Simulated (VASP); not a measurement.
Consider the following.

```
CELL_PARAMETERS angstrom
      0.00000     3.09620     3.09620
      3.09620     0.00000     3.09620
      3.09620     3.09620     0.00000
ATOMIC_POSITIONS crystal
  Hg 0.00000 0.00000 0.00000
  Se 0.25000 0.25000 0.25000
```

Method: r2SCAN meta-GGA, VASP's PBE PAW potentials (set 64) (plane waves; VASP). Settings: 520 eV cut-off, 10×10×10 Γ-centred mesh, first-order Methfessel-Paxton smearing of 0.10 eV, potentials Hg Se.

Unless said otherwise, spin-orbit coupling is left out, though it shifts the bands of the heavy elements here.

Problem. Predict the energy per atom (σ→0), band gap (on the k-mesh) with the smallest direct gap where there is one.

Solution. 
The band gap (on the k-mesh) is none (metal, semimetal or under 0.01 eV) and the energy per atom (σ→0) is -3094.8 kJ/mol of atoms.

The compound is HgSe in the zinc blende structure. It was relaxed first, which changed the volume by +6 %.
